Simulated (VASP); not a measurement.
All values below come from PBE GGA, VASP's PBE PAW potentials (set 64) (plane waves; VASP 6.6.1).

The input files of a VASP run:

### KPOINTS
```
kpoints
0
Gamma
1 1 1
```

POSCAR:
```
C64H
1
    7.1465551590    -0.0000000000    -0.0000000000
   -0.0000000000     7.1465551590     0.0000000000
    0.0000000000     0.0000000000     7.1465551590
C H
64 1
Direct
  0.5000000000   0.0000000000   0.0000000000
  0.6195680000   0.1265530000   0.1221460000
  0.7500000000   0.2500000000   0.0000000000
  0.8750000000   0.3750000000   0.1250000000
  0.7500000000   0.0000000000   0.2500000000
  0.8750000000   0.1250000000   0.3750000000
  0.0000000000   0.0000000000   0.0000000000
  0.1212100000   0.1254190000   0.1276900000
  0.2470560000   0.2442540000   0.0068070000
  0.3788290000   0.3756840000   0.1202100000
  0.5035110000   0.5003460000   0.0042870000
  0.6280360000   0.6182140000   0.1251850000
  0.7500000000   0.7500000000   0.0000000000
  0.8750000000   0.8750000000   0.1250000000
  0.2448970000   0.9976200000   0.2453790000
  0.3797720000   0.1264790000   0.3743740000
  0.5028370000   0.2568930000   0.2519160000
  0.6182480000   0.3699480000   0.3770370000
  0.7430570000   0.4940040000   0.2509570000
  0.8750000000   0.6250000000   0.3750000000
  0.5033140000   0.0069690000   0.4933320000
  0.6319340000   0.1193940000   0.6291590000
  0.7440400000   0.2469460000   0.4941930000
  0.8750000000   0.3750000000   0.6250000000
  0.7500000000   0.0000000000   0.7500000000
  0.8750000000   0.1250000000   0.8750000000
  0.0000000000   0.5000000000   0.0000000000
  0.1238540000   0.6182100000   0.1232400000
  0.2500000000   0.7500000000   0.0000000000
  0.3750000000   0.8750000000   0.1250000000
  0.0010470000   0.2461910000   0.2501690000
  0.1259430000   0.3751500000   0.3750940000
  0.2494310000   0.5006130000   0.2510730000
  0.3684860000   0.6207720000   0.3716760000
  0.5020850000   0.7566970000   0.2530340000
  0.6250000000   0.8750000000   0.3750000000
  0.0000000000   0.0000000000   0.5000000000
  0.1197860000   0.1304080000   0.6194960000
  0.2433080000   0.2445530000   0.4964300000
  0.3799700000   0.3681400000   0.6197380000
  0.4970680000   0.5005590000   0.4945920000
  0.6290040000   0.6208220000   0.6241900000
  0.7500000000   0.7500000000   0.5000000000
  0.8750000000   0.8750000000   0.6250000000
  0.2500000000   0.0000000000   0.7500000000
  0.3750000000   0.1250000000   0.8750000000
  0.5056380000   0.2502740000   0.7561250000
  0.6250000000   0.3750000000   0.8750000000
  0.7500000000   0.5000000000   0.7500000000
  0.8750000000   0.6250000000   0.8750000000
  0.0000000000   0.7500000000   0.2500000000
  0.1250000000   0.8750000000   0.3750000000
  0.9993370000   0.4949080000   0.4936770000
  0.1182320000   0.6308750000   0.6214280000
  0.2460520000   0.7482460000   0.4990760000
  0.3750000000   0.8750000000   0.6250000000
  0.0000000000   0.2500000000   0.7500000000
  0.1250000000   0.3750000000   0.8750000000
  0.2436700000   0.4971000000   0.7436520000
  0.3750000000   0.6250000000   0.8750000000
  0.5000000000   0.7500000000   0.7500000000
  0.6250000000   0.8750000000   0.8750000000
  0.0000000000   0.7500000000   0.7500000000
  0.1250000000   0.8750000000   0.8750000000
  0.3719470000   0.3724720000   0.3787330000
```

### INCAR
```
ALGO=Fast
EDIFF=1E-5
EDIFFG=-0.03
ENCUT=400
GGA=PE
IBRION=2
ISIF=2
ISMEAR=0
ISYM=0
LASPH=.True.
LCHARG=.False.
LREAL=Auto
LWAVE=.True.
NELECT=258.0
NELM=100
NELMIN=4
NSW=60
PREC=Normal
SIGMA=0.05
SYSTEM=C64H
```

POTCAR, in this order: C H (PBE.64 set). Program: vasp_gam.

Output

**OSZICAR**
```
...
RMM:   2    -0.561334602435E+03   -0.82504E+00   -0.10508E+01   324   0.925E+00    0.265E+00
RMM:   3    -0.561387121754E+03   -0.52519E-01   -0.13829E+00   328   0.321E+00    0.214E+00
RMM:   4    -0.561375582579E+03    0.11539E-01   -0.23139E-01   327   0.121E+00    0.763E-01
RMM:   5    -0.561378281022E+03   -0.26984E-02   -0.56861E-02   335   0.574E-01    0.178E-01
RMM:   6    -0.561378832538E+03   -0.55152E-03   -0.15203E-02   337   0.268E-01    0.823E-02
RMM:   7    -0.561379003540E+03   -0.17100E-03   -0.23818E-03   333   0.116E-01    0.382E-02
RMM:   8    -0.561379023802E+03   -0.20262E-04   -0.50899E-04   328   0.537E-02    0.136E-02
RMM:   9    -0.561379035562E+03   -0.11760E-04   -0.13117E-04   326   0.266E-02    0.633E-03
RMM:  10    -0.561379036850E+03   -0.12879E-05   -0.21976E-05   204   0.117E-02
   3 F= -.56137904E+03 E0= -.56137904E+03  d E =-.213490E+01
       N       E                     dE             d eps       ncg     rms          rms(c)
DAV:   1    -0.561369386884E+03    0.96487E-02   -0.64476E+01   360   0.228E+01    0.156E+00
RMM:   2    -0.561460984103E+03   -0.91597E-01   -0.11937E+00   324   0.313E+00    0.928E-01
RMM:   3    -0.561465295649E+03   -0.43115E-02   -0.16852E-01   328   0.108E+00    0.441E-01
RMM:   4    -0.561466359192E+03   -0.10635E-02   -0.29698E-02   330   0.417E-01    0.167E-01
RMM:   5    -0.561466811408E+03   -0.45222E-03   -0.59284E-03   344   0.176E-01    0.567E-02
RMM:   6    -0.561466894957E+03   -0.83549E-04   -0.92087E-04   332   0.715E-02    0.236E-02
RMM:   7    -0.561466913152E+03   -0.18195E-04   -0.22131E-04   335   0.338E-02    0.614E-03
RMM:   8    -0.561466916620E+03   -0.34681E-05   -0.41298E-05   238   0.150E-02
   4 F= -.56146692E+03 E0= -.56146692E+03  d E =-.878798E-01
       N       E                     dE             d eps       ncg     rms          rms(c)
DAV:   1    -0.561548994176E+03   -0.82081E-01   -0.11429E+01   360   0.962E+00    0.645E-01
RMM:   2    -0.561564545542E+03   -0.15551E-01   -0.20519E-01   324   0.130E+00    0.389E-01
RMM:   3    -0.561565222467E+03   -0.67692E-03   -0.29380E-02   328   0.451E-01    0.173E-01
RMM:   4    -0.561565444414E+03   -0.22195E-03   -0.50438E-03   331   0.171E-01    0.665E-02
RMM:   5    -0.561565513783E+03   -0.69370E-04   -0.98001E-04   344   0.716E-02    0.206E-02
RMM:   6    -0.561565525887E+03   -0.12104E-04   -0.13585E-04   311   0.284E-02    0.981E-03
RMM:   7    -0.561565528772E+03   -0.28849E-05   -0.34967E-05   230   0.138E-02
   5 F= -.56156553E+03 E0= -.56156553E+03  d E =-.186492E+00
       N       E                     dE             d eps       ncg     rms          rms(c)
DAV:   1    -0.561571987107E+03   -0.64612E-02   -0.85697E+00   368   0.832E+00    0.536E-01
RMM:   2    -0.561582793399E+03   -0.10806E-01   -0.14361E-01   324   0.108E+00    0.331E-01
RMM:   3    -0.561583336273E+03   -0.54287E-03   -0.21790E-02   328   0.385E-01    0.143E-01
RMM:   4    -0.561583537610E+03   -0.20134E-03   -0.38831E-03   334   0.148E-01    0.551E-02
RMM:   5    -0.561583595095E+03   -0.57485E-04   -0.72367E-04   342   0.612E-02    0.185E-02
RMM:   6    -0.561583604962E+03   -0.98669E-05   -0.11336E-04   308   0.248E-02    0.874E-03
RMM:   7    -0.561583607190E+03   -0.22279E-05   -0.27013E-05   221   0.120E-02
   6 F= -.56158361E+03 E0= -.56158361E+03  d E =-.180784E-01
       N       E                     dE             d eps       ncg     rms          rms(c)
DAV:   1    -0.561591656746E+03   -0.80518E-02   -0.11856E+00   368   0.309E+00    0.198E-01
RMM:   2    -0.561593133755E+03   -0.14770E-02   -0.19670E-02   324   0.399E-01    0.123E-01
RMM:   3    -0.561593204181E+03   -0.70426E-04   -0.29803E-03   328   0.142E-01    0.513E-02
RMM:   4    -0.561593232334E+03   -0.28153E-04   -0.52716E-04   333   0.545E-02    0.195E-02
RMM:   5    -0.561593240199E+03   -0.78651E-05   -0.10039E-04   306   0.226E-02    0.670E-03
RMM:   6    -0.561593241530E+03   -0.13311E-05   -0.14969E-05   203   0.897E-03
   7 F= -.56159324E+03 E0= -.56159324E+03  d E =-.277128E-01
       N       E                     dE             d eps       ncg     rms          rms(c)
DAV:   1    -0.561597188942E+03   -0.39487E-02   -0.14489E+00   344   0.347E+00    0.215E-01
RMM:   2    -0.561598640886E+03   -0.14519E-02   -0.19727E-02   324   0.396E-01    0.130E-01
RMM:   3    -0.561598791143E+03   -0.15026E-03   -0.37380E-03   328   0.147E-01    0.517E-02
RMM:   4    -0.561598848956E+03   -0.57813E-04   -0.70547E-04   345   0.575E-02    0.239E-02
RMM:   5    -0.561598854628E+03   -0.56723E-05   -0.88318E-05   322   0.222E-02
   8 F= -.56159885E+03 E0= -.56159885E+03  d E =-.561310E-02
       N       E                     dE             d eps       ncg     rms          rms(c)
DAV:   1    -0.561599371424E+03   -0.52247E-03   -0.82513E-02   360   0.829E-01    0.506E-02
RMM:   2    -0.561599449099E+03   -0.77674E-04   -0.10869E-03   324   0.930E-02    0.302E-02
RMM:   3    -0.561599455610E+03   -0.65112E-05   -0.20298E-04   328   0.342E-02    0.115E-02
RMM:   4    -0.561599458478E+03   -0.28684E-05   -0.36255E-05   225   0.133E-02
   9 F= -.56159946E+03 E0= -.56159946E+03  d E =-.621695E-02
       N       E                     dE             d eps       ncg     rms          rms(c)
DAV:   1    -0.561601223925E+03   -0.17683E-02   -0.42867E-01   344   0.186E+00    0.119E-01
RMM:   2    -0.561601591046E+03   -0.36712E-03   -0.58442E-03   324   0.214E-01    0.719E-02
RMM:   3    -0.561601629382E+03   -0.38336E-04   -0.12268E-03   328   0.825E-02    0.245E-02
RMM:   4    -0.561601650119E+03   -0.20737E-04   -0.22202E-04   342   0.321E-02    0.133E-02
RMM:   5    -0.561601652382E+03   -0.22628E-05   -0.29399E-05   227   0.126E-02
  10 F= -.56160165E+03 E0= -.56160165E+03  d E =-.219390E-02
       N       E                     dE             d eps       ncg     rms          rms(c)
DAV:   1    -0.561601653373E+03   -0.32542E-05   -0.50720E-04   368   0.647E-02    0.455E-03
RMM:   2    -0.561601653630E+03   -0.25702E-06   -0.59455E-06   185   0.681E-03    0.261E-03
RMM:   3    -0.561601653576E+03    0.54155E-07   -0.88494E-07   159   0.248E-03    0.578E-04
RMM:   4    -0.561601653593E+03   -0.16513E-07   -0.16260E-07    74   0.124E-03
  11 F= -.56160165E+03 E0= -.56160165E+03  d E =-.219511E-02
       N       E                     dE             d eps       ncg     rms          rms(c)
DAV:   1    -0.561602036803E+03   -0.38323E-03   -0.11977E-01   342   0.983E-01    0.635E-02
RMM:   2    -0.561602157569E+03   -0.12077E-03   -0.17720E-03   324   0.118E-01    0.385E-02
RMM:   3    -0.561602167775E+03   -0.10206E-04   -0.34869E-04   328   0.445E-02    0.137E-02
RMM:   4    -0.561602173639E+03   -0.58646E-05   -0.65245E-05   261   0.174E-02
  12 F= -.56160217E+03 E0= -.56160217E+03  d E =-.520047E-03
       N       E                     dE             d eps       ncg     rms          rms(c)
DAV:   1    -0.561602187215E+03   -0.19440E-04   -0.31263E-03   360   0.159E-01    0.103E-02
RMM:   2    -0.561602190060E+03   -0.28450E-05   -0.43755E-05   255   0.185E-02    0.629E-03
RMM:   3    -0.561602190036E+03    0.24324E-07   -0.68536E-06   185   0.669E-03    0.217E-03
RMM:   4    -0.561602190131E+03   -0.95084E-07   -0.12801E-06   157   0.253E-03
  13 F= -.56160219E+03 E0= -.56160219E+03  d E =-.536538E-03
       N       E                     dE             d eps       ncg     rms          rms(c)
DAV:   1    -0.561602346596E+03   -0.15656E-03   -0.37336E-02   344   0.541E-01    0.366E-02
RMM:   2    -0.561602381609E+03   -0.35013E-04   -0.58420E-04   324   0.664E-02    0.217E-02
RMM:   3    -0.561602384985E+03   -0.33753E-05   -0.11497E-04   317   0.250E-02    0.803E-03
RMM:   4    -0.561602386551E+03   -0.15663E-05   -0.19076E-05   208   0.954E-03
  14 F= -.56160239E+03 E0= -.56160239E+03  d E =-.196421E-03
```

OUTCAR:
```
------------------------ aborting loop because EDIFF is reached ----------------------------------------
  FORCE on cell =-STRESS in cart. coord.  units (eV):
  Direction    XX          YY          ZZ          XY          YZ          ZX
  --------------------------------------------------------------------------------------
  Total       19.3524259     19.3504201     19.3540940      0.0224124      0.0109754      0.0009699
  in kB       84.9485059     84.9397014     84.9558282      0.0983806      0.0481771      0.0042576
  external PRESSURE =      84.9480118 kB  Pullay stress =       0.0000000 kB
  volume of cell :      365.00
      direct lattice vectors                 reciprocal lattice vectors
     7.146555159  0.000000000  0.000000000     0.139927556  0.000000000  0.000000000
     0.000000000  7.146555159  0.000000000     0.000000000  0.139927556  0.000000000
     0.000000000  0.000000000  7.146555159     0.000000000  0.000000000  0.139927556
 POSITION                                       TOTAL-FORCE (eV/Angst)
 -----------------------------------------------------------------------------------
      3.57437      7.14146      7.14226         0.001648     -0.000087      0.002667
      4.47793      0.87364      0.87448         0.004834     -0.008236     -0.000197
      5.35674      1.77734      7.14261         0.001621      0.005105     -0.003360
      6.24961      2.67559      0.89026        -0.003597     -0.001034      0.007344
      5.35688      7.14141      1.77863        -0.002367      0.005112      0.000813
      6.24976      0.88949      2.67688        -0.004169      0.000766     -0.007790
      7.14291      7.14244      7.14334         0.001381     -0.003360     -0.002606
      0.88939      0.88878      0.88991         0.005282      0.001836     -0.000186
      1.78220      1.78139      7.13185        -0.000031      0.000719     -0.004741
      2.67609      2.67553      0.86747         0.000296     -0.002328     -0.006060
      3.57051      3.56955      7.13203        -0.000700      0.004209     -0.008531
      4.46339      4.46265      0.88976        -0.004388     -0.005762     -0.000380
      5.35625      5.35543      7.14319         0.000403      0.003464     -0.001769
      6.24971      6.24901      0.89396        -0.001588     -0.004014     -0.000015
      1.78229      7.13063      1.78261        -0.003245     -0.000154     -0.003734
      2.67651      0.86587      2.67642         0.001635     -0.011491     -0.003254
      3.55209      1.79921      1.80053        -0.002730      0.011226      0.003677
      4.48635      2.67492      2.67593        -0.000833     -0.005051     -0.000214
      5.36808      3.56970      1.78222        -0.002234     -0.001524      0.006386
      6.24945      4.46161      2.67689         0.002555      0.000862     -0.005584
      3.57044      7.13035      3.57058         0.000495      0.005042      0.004995
      4.46316      0.88883      4.46317         0.003072     -0.007482      0.009477
      5.36818      1.78121      3.57066        -0.004121      0.007671     -0.001603
      6.24955      2.67563      4.46255         0.001034     -0.001977     -0.000790
      5.35626      7.14222      5.35613        -0.001026      0.002552      0.004787
      6.24954      0.89305      6.24985         0.002887     -0.003237      0.000020
      7.14196      3.57346      7.14218         0.001825      0.005088      0.000098
      0.87416      4.47734      0.87429        -0.004223      0.000609      0.000056
      1.77826      5.35616      7.14254        -0.000312      0.002277      0.000211
      2.67648      6.24904      0.89051        -0.003874     -0.003639     -0.002025
      7.13117      1.78150      1.78251        -0.001258      0.001749     -0.001017
      0.86591      2.67615      2.67627         0.007202     -0.005491     -0.003566
      1.79925      3.55182      1.79975         0.012612     -0.005085      0.015701
      2.67545      4.48539      2.67559        -0.002757      0.003498      0.004435
      3.57034      5.36723      1.78225         0.002330      0.001998      0.003057
      4.46235      6.24873      2.67680        -0.003360     -0.000719     -0.002808
      7.14230      7.14145      3.57457         0.000517     -0.000774      0.008764
      0.87406      0.87312      4.47869        -0.002701      0.002031     -0.004506
      1.80171      1.80121      3.55068        -0.003772      0.001090      0.006528
      2.67583      2.67538      4.48710         0.004531     -0.006320      0.000803
      3.54921      3.54860      3.54943         0.007784      0.008184      0.012317
      4.47829      4.47747      4.47865         0.003890      0.002435     -0.003446
      5.35655      5.35567      3.57479         0.000042      0.004833      0.003609
      6.24966      6.24881      4.45907        -0.004447     -0.000889      0.000216
      1.77829      7.14134      5.35711        -0.002280      0.007703     -0.001351
      2.67644      0.88950      6.24987        -0.004458     -0.000624      0.000674
      3.57024      1.78127      5.36828         0.005970      0.005757      0.004105
      4.46237      2.67542      6.25006        -0.008049      0.001462     -0.003970
      5.35639      3.57336      5.35678         0.003504      0.009020      0.003889
      6.24935      4.45832      6.24961         0.003871     -0.005735      0.002271
      7.14225      5.35617      1.77879        -0.000210      0.000015     -0.006725
      0.89035      6.24894      2.67682         0.000933     -0.002493     -0.002819
      7.13099      3.56987      3.57073         0.003510     -0.003077      0.006164
      0.88955      4.46250      4.46378        -0.003125      0.001727     -0.008610
      1.78211      5.36710      3.57054         0.002827      0.005264      0.007652
      2.67658      6.24866      4.46260        -0.003884      0.000207     -0.003198
      7.14242      1.77755      5.35705        -0.000962     -0.005629      0.002059
      0.89028      2.67563      6.25008         0.002975     -0.001296     -0.005357
      1.78231      3.56961      5.36862        -0.004641      0.005025      0.000642
      2.67655      4.46163      6.25014        -0.000891     -0.002554     -0.002371
      3.57471      5.35576      5.35701        -0.003178      0.001599     -0.001382
      4.45934      6.24894      6.24975        -0.008394     -0.003281     -0.000401
      7.14286      5.35563      5.35639         0.002053     -0.005295      0.001948
      0.89355      6.24909      6.25000         0.003755     -0.007114     -0.000971
      2.67662      2.67625      2.68128         0.000530     -0.004385     -0.020027
 -----------------------------------------------------------------------------------
    total drift:                                0.045203      0.052408      0.043858
  FREE ENERGIE OF THE ION-ELECTRON SYSTEM (eV)
  ---------------------------------------------------
  free  energy   TOTEN  =      -561.6023865511 eV

  energy  without entropy=     -561.6023865511  energy(sigma->0) =     -561.60238655

 reached required accuracy - stopping structural energy minimisation
```
(Selected blocks of OUTCAR.)

### CONTCAR
```
C64H
   1.00000000000000
     7.1465551590000000    0.0000000000000000    0.0000000000000000
     0.0000000000000000    7.1465551590000000    0.0000000000000000
     0.0000000000000000    0.0000000000000000    7.1465551590000000
  C               H
    64     1
Direct
     0.5001533614068443    0.9992874209536888    0.9993987428254911
     0.6265856853064533    0.1222466344357515    0.1223638405343963
     0.7495558884797935    0.2486991059301233    0.9994478540026910
     0.8744929188710566    0.3743886587068181    0.1245712986702674
     0.7495750457002949    0.9992801827603361    0.2488800021187034
     0.8745131040353503    0.1244644266216288    0.3745691098374005
     0.9994896996975343    0.9994236502417233    0.9995502271296720
     0.1244496842199543    0.1243648190140669    0.1245223321670564
     0.2493782770370654    0.2492649956013848    0.9979416963841926
     0.3744581405868497    0.3743799614406047    0.1213823109746320
     0.4996127515335365    0.4994788407046337    0.9979677194913467
     0.6245517118920262    0.6244483506073908    0.1245016310050141
     0.7494865111554931    0.7493727357987643    0.9995285202747458
     0.8745064466302125    0.8744084006258511    0.1250893440147812
     0.2493920773748784    0.9977716394181477    0.2494366186909507
     0.3745177378005369    0.1211592764379820    0.3745055562661916
     0.4970352146297329    0.2517583832768335    0.2519435684883614
     0.6277644158870579    0.3742945551680010    0.3744365112127602
     0.7511426378572698    0.4994991461298773    0.2493811805741568
     0.8744703102161878    0.6243021202299426    0.3745703073999713
     0.4996032454753955    0.9977319777437585    0.4996221147987622
     0.6245195919227283    0.1243724258316252    0.6245211335874128
     0.7511561029457812    0.2492408823186260    0.4996335474947259
     0.8744845549657697    0.3743939131829779    0.6244337845778484
     0.7494888461076905    0.9993938524476186    0.7494703875152124
     0.8744824455921620    0.1249624697298701    0.8745265291157399
     0.9993570542980481    0.5000256285963118    0.9993883284810393
     0.1223186292534854    0.6265032298508666    0.1223367627898378
     0.2488274144480483    0.7494740360827193    0.9994385629801211
     0.3745130489008983    0.8744135906387585    0.1246068157220947
     0.9978473695307216    0.2492810635409325    0.2494225938813069
     0.1211650480381253    0.3744673416991852    0.3744841430208210
     0.2517640265000289    0.4969976093322910    0.2518340366218527
     0.3743686227210091    0.6276298778617470    0.3743882193851808
     0.4995889485201518    0.7510227906940369    0.2493860175803944
     0.6244054501339971    0.8743691046994262    0.3745576325104458
     0.9994046869319947    0.9992851764496030    0.5001806398980092
     0.1223051420548624    0.1221733921146941    0.6266920053825416
     0.2521092147192484    0.2520383838927005    0.4968383935937564
     0.3744230257204359    0.3743597006577135    0.6278686796909386
     0.4966316411686304    0.4965475839767203    0.4966624571654289
     0.6266360304472116    0.6265210168969909    0.6266862319793233
     0.7495287608837584    0.7494053374293850    0.5002111135192797
     0.8744998990241262    0.8743811337097344    0.6239471359658603
     0.2488323255205128    0.9992702342416774    0.7496071662127120
     0.3745083518662150    0.1244662106400251    0.8745285110860269
     0.4995751909833634    0.2492494164521793    0.7511696299488435
     0.6244086892550531    0.3743656391292607    0.8745556151698345
     0.7495071420710189    0.5000108663280863    0.7495612017013773
     0.8744562574816439    0.6238422410294209    0.8744920743595301
     0.9993976574326491    0.7494751707602735    0.2489011895855420
     0.1245851870347083    0.8743993342733384    0.3745614862074605
     0.9978219159143719    0.4995238079085720    0.4996433028056422
     0.1244730261764175    0.6244270054622980    0.6246063153961718
     0.2493662747350500    0.7510057515147646    0.4996162535475526
     0.3745276877172148    0.8743599422681062    0.6244401117900054
     0.9994207193840011    0.2487279422810808    0.7495993966446023
     0.1245746330421174    0.3743944869118327    0.8745579108817351
     0.2493948030100303    0.4994865485963247    0.7512180974687399
     0.3745234179024965    0.6243043185024022    0.8745671269069216
     0.5002006603963501    0.7494182762360746    0.7495926930451300
     0.6239843578964741    0.8743992317709216    0.8745124148503324
     0.9994826999657029    0.7494003366884003    0.7495066115338864
     0.1250329498902207    0.8744196883471961    0.8745471097136726
     0.3745326317019572    0.3744817271759375    0.3751851418235599
```

At this cut-off the stress carries a Pulay error, which pulls relaxed volumes low. The cell is charged, with a uniform compensating background. The supercell is sampled at Γ alone, which is coarse: total energies, pressure and levels can be off, energies of defects by several tenths of an eV.

The cell is a supercell with a defect, built from C (diamond): H_i, charge -1. The run is not spin-polarised, so no state with unpaired spins was tried.
